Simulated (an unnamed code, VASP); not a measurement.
# Two plane-wave programs on HfSc2N2

File INCAR:

```
PREC     = Accurate       # precision mode
ENCUT    = 600            # plane-wave cutoff, eV
EDIFF    = 1E-6           # SCF threshold, eV
ISMEAR   = 0              # smearing method
SIGMA    = 0.1            # smearing width, eV
LREAL    = False          # projectors in reciprocal space
LASPH    = True           # aspherical terms in the spheres
NELM     = 100            # most SCF steps
ALGO     = Normal         # electronic algorithm
ISIF     = 3              # what is computed and relaxed
LWAVE    = False          # write WAVECAR
LCHARG   = False          # write CHGCAR
GGA      = PE             # functional
IBRION   = 2              # ionic algorithm
NSW      = 90             # ionic steps
EDIFFG   = -0.04          # ionic threshold
```

Contents of KPOINTS:

```
Automatic mesh
0
Gamma
  4 4 4
```

Contents of POSCAR:

```
HfSc2N2
1.0
    4.2158246700      0.0000000000      0.0000000000
    0.0000000000      4.2158246700      0.0000000000
    0.0000000000      0.0000000000      4.2399950700
Hf Sc N
1 2 2
Direct
    0.0000000000      0.0000000000      0.0000000000
    0.5000000000      0.0000000000      0.0000000000
    0.0000000000      0.5000000000      0.0000000000
    0.0000000000      0.0000000000      0.6592123800
    0.0000000000      0.0000000000      0.3407876200
```

Input for the unnamed code:

```yaml
crystal:
  lattice:
    - [4.21582467, 0.0, 0.0]
    - [0.0, 4.21582467, 0.0]
    - [0.0, 0.0, 4.23999507]
  atoms:
    - { symbol: Hf, position: [0.0, 0.0, 0.0] }
    - { symbol: Sc, position: [0.5, 0.0, 0.0] }
    - { symbol: Sc, position: [0.0, 0.5, 0.0] }
    - { symbol: "N", position: [0.0, 0.0, 0.65921238] }
    - { symbol: "N", position: [0.0, 0.0, 0.34078762] }
basis:
  ecutwfc: 420
kpoints:
  mp_grid: { grid: [4, 4, 4] }
hamiltonian:
  xc: pbe
scf:
  occupations: { method: gaussian, width: 0.1 }
  lower_state_search: "off"
output:
  forces: true
  stress: true
  eigenvalues: true
relax:
  adjacent_minimum: "off"
  f_tol: 0.04
  max_steps: 70
  cell: { stress_tol: 0.4 }
```

Alike in both runs: task relaxation of cell and atoms; functional PBE; k mesh 4 × 4 × 4; occupations gaussian, width 0.1 eV; no spin polarisation.

```csv
,VASP,unnamed code
version,VASP 6.6.1,unnamed code
potentials or method,"VASP PAW PBE potentials, release 64 (Hf_pv, Sc_sv, N)","scalar-relativistic, plane waves, PAW"
plane-wave cutoff (eV),600,420
valence electrons in the cell,42,58
```

VASP gave:

* gap on the k mesh at the Fermi level, each at its own relaxed structure (eV): none
* relaxed volume (Å³/atom): 30.22
* relaxed cell length with the largest relative difference (Å): 5.329
* energy change over the relaxation (meV/atom): -4884

Q: Which values does the unnamed code return?

A: gap on the k mesh at the Fermi level, each at its own relaxed structure (eV): none; relaxed volume (Å³/atom): 31.62; relaxed cell length with the largest relative difference (Å): 5.432; energy change over the relaxation (meV/atom): -4703.

A gap of «none» marks a metal or a gap that the smearing closes. The two sets of potentials don't hold the same shells in valence.

Caveats: the k mesh is coarse (spacing up to 0.37 Å⁻¹), so the values aren't converged; the volume moved by over 15 % (VASP). The runs have no spin-orbit coupling, so splittings on Hf are missing.

Cost of the runs:

|  | unnamed code | VASP |
| --- | --- | --- |
| wall time | 65 s | not given |
| run on | 1 thread | 1 core |
| processor | Arm Neoverse V2 | Intel Xeon 6975P-C (Granite Rapids) |
| launch command | `dft run input.yaml --threads 1 --pin off --max-ram 2560MiB --backend cpu --events-out ev --progress --plain --runs-dir out` | `mpirun -np 1 vasp_std > vasp.out` |

Each time is that of a single run on a shared host, so it is rough. The unnamed code's time covers its whole relaxation, of 15 steps. The unnamed code was a development build. These times show the scale of the cost.
